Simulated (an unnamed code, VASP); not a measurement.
## Cross-check of Ga2Se3 (alpha-Ga2Se3 ferroelectric layer monolayer) between VASP and the unnamed code

Aim: how closely do two programs agree when they are given the same cell, functional and k mesh? Of the first pair: The structure shown is the start of the unnamed-code relaxation below; VASP solves that cell, so the two are compared at the walk's first step.

Main program and level: unnamed code; plane waves, with VASP 6.6.1 beside it; PBE with D3(BJ).

### 1. The structure

The cell holds 5 atoms: 3 Se and 2 Ga. Its edges and angles: a = 3.840 Å, b = 3.840 Å, c = 36.940 Å, α = 90.0°, β = 90.0°, γ = 120.0°. Vacuum lies along c. The height across the vacuum is the one that the program set for its solve, not the one typed.

### 2. The unnamed code: relaxation, PBE with D3(BJ)

The unnamed code runs on its default PAW (the set named soft_2) files.

The two programs are compared at the cell with which this relaxation starts, whose forces are those of its first step.

The input, input.yaml:

```yaml
crystal:
  lattice:
    - [3.84, 0.0, 0.0]
    - [-1.92, 3.3255375505, 0.0]
    - [0.0, 0.0, 24.5701484442]
  atoms:
    - { symbol: Se, position: [0.0, 0.0, 0.3662981532] }
    - { symbol: Ga, position: [0.3333333333, 0.6666666667, 0.4167462015] }
    - { symbol: Se, position: [0.3333333333, 0.6666666667, 0.5152397049] }
    - { symbol: Ga, position: [0.6666666667, 0.3333333333, 0.5828271033] }
    - { symbol: Se, position: [0.0, 0.0, 0.6337018468] }
  periodic: [true, true, false]
kpoints:
  mp_grid: { grid: [12, 12, 1] }
hamiltonian:
  xc: pbe
  dispersion: d3bj
scf:
  occupations: { method: fermi_dirac, width: 0.05 }
  convergence: { dr2_threshold: 1.0e-09 }
relax:
  f_tol: 0.004
  max_steps: 90
  cell: {}
output:
  write_potential: true
  write_density: true
  volumetric_format: npy
```

The run is started by

```console
$ dft run input.yaml --threads 4 --pin off --max-ram 6144MiB --backend cpu --events-out ev --progress --plain --runs-dir out
```

Numbers of over 12 decimals in the logs are rounded to 6 here.

Log:

```text
Warning: crystal.periodic: the lattice vector that does not repeat stood 0.000° off the slab's normal, 24.570 Å along it as the deck builds it. The run solves the slab on a vector along the normal, 36.940 Å long, with every atom where it was (on the deck's vector they left 18.00 Å outside them, and the widest stretch free of ions among them is 2.42 Å). A fractional position that the run reports is one of the run's ce [...]
Warning: relax.cell: scf.convergence.dr2_threshold = 1e-9 eV is looser than the 1.82103044265e-10 eV advised for a relaxation that steers and ends on the stress (1e-10 eV for each atom of the cell: 5, times the square of relax.cell.stress_2d_tol = 0.05 N/m over 16.6 Å (the atoms' height at the walk's start and 5 Å past either face), 3.017e-2 GPa, over a crystal's default 0.05). What an SCF threshold leaves in a stress goes as its square root, and in the free energy as the threshold itself, and one threshold admits the most on a small cell: [figures from the program's tests cut] Set scf.convergence.dr2_threshold to 1.82103044265e-10 eV or tighter. [rest of the remark cut]
crystal.periodic: the lattice vector that does not repeat stood 0.000° off the slab's normal, 24.570 Å along it as the deck builds it. The run solves the slab on a vector along the normal, 36.940 Å long, with every atom where it was (on the deck's vector they left 18.00 Å outside them, and the widest stretch free of ions among them is 2.42 Å). A fractional position that the run reports is one of the run's cell, which [...]
Engine: dft, aarch64-unknown-linux-gnu
Pseudopotentials: kind: paw
Pseudopotential: Se, paw, valence charge 16, recommended cutoff 420 eV (normal), Se.paw
Pseudopotential: Ga, paw, valence charge 13, recommended cutoff 420 eV (normal), Ga.paw
Functional definition: PBE
  parameter kappa = 0.804
  parameter beta = 0.066725
  exchange = pbe_x(kappa = kappa, mu = beta*pi^2/3)
  correlation = pbe_c(beta = beta)
Crystal: 5 atoms, lattice volume = 471.730 Å³
Basis set: ecut = 420 eV, 9147 PW (Γ), exchange–correlation on 54×54×500 points (8 copies of the dense FFT grid, shifted against one another)
[...]
relax step   4: F+E_penalty+E_count = -23977.09069039 eV  Δ(F+E_penalty+E_count) = -1.466e-3 eV  max|allowed force component| = 5.661e-2 eV/Å  Δτ_max = 0.0047 Å  P = -0.107 N/m  Ω = 460.489 Å³  energy of the carried Pulay correction = +4.841e-4 eV  fix = [c, alpha, beta]  reactions: c -0.000 N/m  (8 SCF iters, accepted)
[...]
relax step   5: F+E_penalty+E_count = -23977.09096751 eV  Δ(F+E_penalty+E_count) = -2.771e-4 eV  max|allowed force component| = 2.769e-3 eV/Å  Δτ_max = 0.0038 Å  P = -0.009 N/m  Ω = 459.854 Å³  energy of the carried Pulay correction = +5.118e-4 eV  fix = [c, alpha, beta]  reactions: c -0.000 N/m  (8 SCF iters, accepted)
[...]
relax step   6: F+E_penalty+E_count = -23977.09042001 eV  Δ(F+E_penalty+E_count) = +5.475e-4 eV  max|allowed force component| = 2.761e-3 eV/Å  Δτ_max = 0.0000 Å  P = -0.007 N/m  Ω = 459.854 Å³  fix = [c, alpha, beta]  reactions: c -0.000 N/m  stress off target by 6.96e-3 N/m on what of the cell is left free  SCF on the basis re-selected at this cell (its energy is not comparable with the rows above)  (6 SCF iters)
basis re-selected at this cell: Δ(F+E_penalty+E_count) = +5.475e-4 eV, ΔP = +0.002 N/m vs the last step (what re-selecting the basis moved, of the pressure what is left beyond the Pulay correction that the steps carried, after the strain that the cell walked since its last selection, with what the two solves' SCF thresholds leave and, on support functions, any second-order correction that the steps lacked; it is no m [...]
SCF converged after 6 iterations
Free energy (F): -23977.090420 eV
Harris-Foulkes:  -23977.090420 eV  (|F-HF|=4.29e-10)
Internal energy: -23977.090418 eV  (E = F + TS)
E sigma→0 (E₀):  -23977.090419 eV
Entropy (-TS):   -0.000002 eV (-0.000 meV/atom)
Fermi energy:    -4.853894 eV
--- Per-component energies (eV) ---
  E_band       = -2243.456032
  E_kinetic    = 586.318279
  E_local      = -267435.648489  (includes V_loc(G=0)·N_el)
  E_nonlocal   = -934.065697
  E_hartree    = 133061.132301
  E_xc         = -449.362124
  E_vxc        = -408.727444  (∫ρ·V_xc dr)
  E_paw        = -9716.197741  (= ΣΔE_a)
  E_vpaw       = -173.593753  (= ΣTr[D̂ρ^β])
  E_aug_tail   = -0.002017  (compensation charges beyond the density's cutoff)
  E_ewald      = 120912.025013
  E_disp       = -1.289942  (pairwise vdW)
  E_smearing   = -0.000002  (= −TS)
  E_closure    = -0.000000  (closes the sum)
  Σ components = -23977.090420   (vs F -23977.090420, Δ=0.00e0)
--- Forces (eV/Å), atoms counted from 1 ---
  atom   1  Se    -0.00000000     0.00000000    -0.00133706
  atom   2  Ga     0.00000000     0.00000000     0.00080862
  atom   3  Se    -0.00000000    -0.00000000     0.00208625
  atom   4  Ga     0.00000000     0.00000000    -0.00276146
  atom   5  Se     0.00000000     0.00000000     0.00120370
  max |Σ_I F_I| component: 5.68e-8 eV/Å
--- 2D stress c σ (N/m, compression-positive) ---
       -0.006961      -0.000000       0.000000
       -0.000000      -0.006961      -0.000000
        0.000000      -0.000000      -0.000000
  P = ½ c Tr σ = -0.0070 N/m
--- Band table (eV; the first three rows and the last of 19) ---
  k-point 0: bands = ["-53.3052", "-53.3052", "-53.2566", "-53.2566", "-53.2396", "-52.4349", "-52.3920", "-52.3920", "-52.2774", "-52.2774", "-52.1311", "-52.1311", "-52.0936", "-52.0936", "-52.0803", "-20.7297", "-20.6370", "-20.6370", "-20.5604", "-20.5604", "-19.8907", "-19.8907", "-19.8783", "-19.8246", "-19.8246", "-19.6672", "-18.8982", "-17.6957", "-11.8154", "-9.3660", "-6.9761", "-6.9761", "-6.7364", "-5.7664", "-5.7664", "-5.6290", "-5.6290", "-4.3843", "-3.3757", "-1.7054", "-1.0200", "-0.9460", "-0.9460", "-0.1923", "0.0479"]
  k-point 1: bands = ["-53.3052", "-53.3052", "-53.2566", "-53.2566", "-53.2396", "-52.4349", "-52.3920", "-52.3920", "-52.2774", "-52.2774", "-52.1311", "-52.1310", "-52.0936", "-52.0936", "-52.0803", "-20.7312", "-20.6504", "-20.6347", "-20.5640", "-20.5604", "-19.9089", "-19.8890", "-19.8692", "-19.8263", "-19.8238", "-19.5886", "-18.8393", "-17.6449", "-11.7863", "-9.4042", "-7.5186", "-7.0904", "-6.7896", "-6.3991", "-6.0724", "-5.8465", "-5.4712", "-3.9344", "-2.9690", "-1.4287", "-1.2404", "-0.7875", "-0.7670", "-0.3591", "0.0856"]
  k-point 2: bands = ["-53.3052", "-53.3051", "-53.2567", "-53.2566", "-53.2396", "-52.4348", "-52.3920", "-52.3920", "-52.2774", "-52.2772", "-52.1311", "-52.1309", "-52.0936", "-52.0936", "-52.0802", "-20.7424", "-20.6744", "-20.6284", "-20.5700", "-20.5601", "-19.9473", "-19.8848", "-19.8563", "-19.8295", "-19.8213", "-19.3726", "-18.6672", "-17.5073", "-11.7306", "-9.6239", "-8.4260", "-7.5732", "-7.3722", "-6.7698", "-6.5037", "-6.3439", "-5.4257", "-3.4383", "-2.6916", "-1.7035", "-0.8525", "-0.5399", "-0.4270", "0.0237", "0.3746"]
  k-point 18: bands = ["-53.3048", "-53.3048", "-53.2568", "-53.2568", "-53.2392", "-52.4346", "-52.3921", "-52.3921", "-52.2771", "-52.2770", "-52.1307", "-52.1306", "-52.0937", "-52.0937", "-52.0799", "-20.8358", "-20.6752", "-20.6149", "-20.5710", "-20.5664", "-20.0259", "-19.9526", "-19.8243", "-19.8215", "-19.8211", "-18.0544", "-17.4753", "-16.9537", "-12.3760", "-11.7471", "-10.0290", "-9.6408", "-8.9052", "-8.2739", "-7.9019", "-7.4739", "-5.9686", "-3.4720", "-2.9217", "-1.2951", "-0.4147", "0.7840", "1.6757", "2.1448", "2.3645"]
  the weakly bound empty levels are not read free of the cell's end (no_gap_told)
--- Relaxed structure (5 steps of the walk, 5 accepted, 1 SCFs on fresh bases) ---
  F+E_penalty+E_count = -23977.09042001 eV   max|allowed force component| = 2.761e-3 eV/Å   (the final SCF, on the basis selected at the relaxed cell)
  cell:  # Å, volume = 459.8536 Å³
    - [3.791354, 0.0, 0]
    - [-1.895677, 3.283409, 0]
    - [0, 0, 36.940297]
  atoms:
    - { symbol: Se, position: [-4.0708177569804485e-17, -6.29126380627923e-17, 0.247485] }
    - { symbol: Ga, position: [0.333333, 0.666667, 0.278724] }
    - { symbol: Se, position: [0.333333, 0.666667, 0.342120] }
    - { symbol: Ga, position: [0.666667, 0.333333, 0.385205] }
    - { symbol: Se, position: [-4.0708177569804485e-17, -6.29126380627923e-17, 0.419148] }
```

Elapsed: 2.4 min, on 4 threads of Arm Neoverse N1, shared host.

Reading the cycles: dr2 is the Hartree energy of the density residual (eV), the measure of convergence; HF is the Harris–Foulkes estimate of the energy, which meets the free energy F at convergence.

### 3. VASP: single point, PBE with D3(BJ), start cell, pair 1

The same cell, functional, mesh and smearing now go to VASP, with its own data sets.

Lines of VASP's logs that name or quote its potential files are left out.

The input, INCAR:

```
SYSTEM = Ga2Se3
PREC = Accurate
ENCUT = 400
EDIFF = 1E-06
NELM = 120
ISMEAR = -1
SIGMA = 0.05
LREAL = .FALSE.
ALGO = Normal
GGA = PE
IVDW = 12
NBANDS = 28
LORBIT = 11
LWAVE = .FALSE.
LCHARG = .FALSE.
ISIF = 2
LDIPOL = .TRUE.
IDIPOL = 3
DIPOL = 0.5 0.5 0.335
LVHAR = .TRUE.
LASPH = .TRUE.
GGA_COMPAT = .FALSE.
EFERMI = MIDGAP
NELMDL = -8
KPAR = 2
```

The input, POSCAR:

```
Ga2Se3
1.0
    3.8400000000      0.0000000000      0.0000000000
   -1.9200000000      3.3255380000      0.0000000000
    0.0000000000      0.0000000000     36.9402970000
Se Ga
3 2
Direct
    0.0000000000      0.0000000000      0.2436363736
    0.3333332832      0.6666665664      0.3427020633
    0.0000000000      0.0000000000      0.4214949328
    0.3333332832      0.6666665664      0.2771909495
    0.6666667168      0.3333334336      0.3876565475
```

The input, KPOINTS:

```
Automatic mesh
0
Gamma
12 12 1
0 0 0
```

PAW data sets: Se and Ga_d (PBE family, release 64).

The run is started by

```console
$ mpirun -np 2 vasp_std
```

Log:

```text
[banner, memory and clock lines left out]
running    2 mpi-ranks, on    1 nodes
 distrk:  each k-point on    1 cores,    2 groups
 distr:  one band on    1 cores,    1 groups

 POSCAR found type information on POSCAR SeGa
 POSCAR found :  2 types and       5 ions
 LDA part: xc-table for (Slater+PW92), standard interpolation
 POSCAR, INCAR and KPOINTS ok, starting setup
 FFT: planning ... GRIDC
 FFT: planning ... GRID_SOFT
 FFT: planning ... GRID
 WAVECAR not read
 entering main loop
       N       E                     dE             d eps       ncg     rms          rms(c)
DAV:   1     0.279192658855E+03    0.27919E+03   -0.16135E+04  1272   0.108E+03
DAV:   2     0.161854113930E+02   -0.26301E+03   -0.25879E+03  1504   0.246E+02
DAV:   3    -0.176898740439E+02   -0.33875E+02   -0.33681E+02  1320   0.944E+01
DAV:   4    -0.192957082269E+02   -0.16058E+01   -0.16031E+01  1476   0.238E+01
DAV:   5    -0.193194004198E+02   -0.23692E-01   -0.23679E-01  1312   0.275E+00
DAV:   6    -0.193204982229E+02   -0.10978E-02   -0.10978E-02  1612   0.584E-01
DAV:   7    -0.193205147737E+02   -0.16551E-04   -0.16550E-04  1384   0.641E-02
DAV:   8    -0.193205153522E+02   -0.57849E-06   -0.57826E-06  1316   0.112E-02    0.548E+00
DAV:   9    -0.188216136039E+02    0.49890E+00   -0.11515E+00  1584   0.229E+01    0.349E+00
DAV:  10    -0.187973264629E+02    0.24287E-01   -0.71772E-01  1260   0.593E+00    0.947E-01
DAV:  11    -0.187897133686E+02    0.76131E-02   -0.10499E-01  1400   0.381E+00    0.440E-01
DAV:  12    -0.187892799408E+02    0.43343E-03   -0.16945E-02  1364   0.761E-01    0.133E-01
DAV:  13    -0.187892509501E+02    0.28991E-04   -0.30992E-03  1464   0.784E-01    0.645E-02
DAV:  14    -0.187892564552E+02   -0.55050E-05   -0.44436E-04  1372   0.225E-01    0.313E-02
[...]
DAV:  18    -0.187894757372E+02   -0.87286E-04   -0.15875E-05   988   0.125E-02    0.412E-03
DAV:  19    -0.187895202662E+02   -0.44529E-04   -0.30120E-06  1064   0.613E-03    0.277E-03
DAV:  20    -0.187895490093E+02   -0.28743E-04   -0.44048E-07   892   0.301E-03    0.920E-04
DAV:  21    -0.187895727509E+02   -0.23742E-04   -0.72421E-07   928   0.256E-03    0.906E-04
DAV:  22    -0.187895872736E+02   -0.14523E-04   -0.26183E-07   912   0.177E-03    0.772E-04
DAV:  23    -0.187895919366E+02   -0.46629E-05   -0.51043E-08   840   0.113E-03    0.294E-04
DAV:  24    -0.187895954236E+02   -0.34870E-05   -0.91077E-08   824   0.129E-03    0.372E-04
DAV:  25    -0.187895959548E+02   -0.53118E-06   -0.80456E-09   764   0.606E-04
   1 F= -.20014586E+02 E0= -.20014583E+02  d E =-.617216E-05
```

Hardware: 2 MPI ranks of AMD EPYC 7R43 (Zen 3), shared host.

[end of part 1 of 2]

[Lines on the potential files, build, host, timing and source positions are cut from VASP's logs without a mark.]

[Logs are printed without paths, hosts, clocks, repeated set-up lines and the standing remarks that a program may print on its own settings, such as how far it seeks lower states.]

[Hosts, paths, dates, database ids (printed as entryN), source tags and the programs' standing remarks are cut or masked in the printed files.]

[VASP runs that did not converge can be left out without a line of their own.]
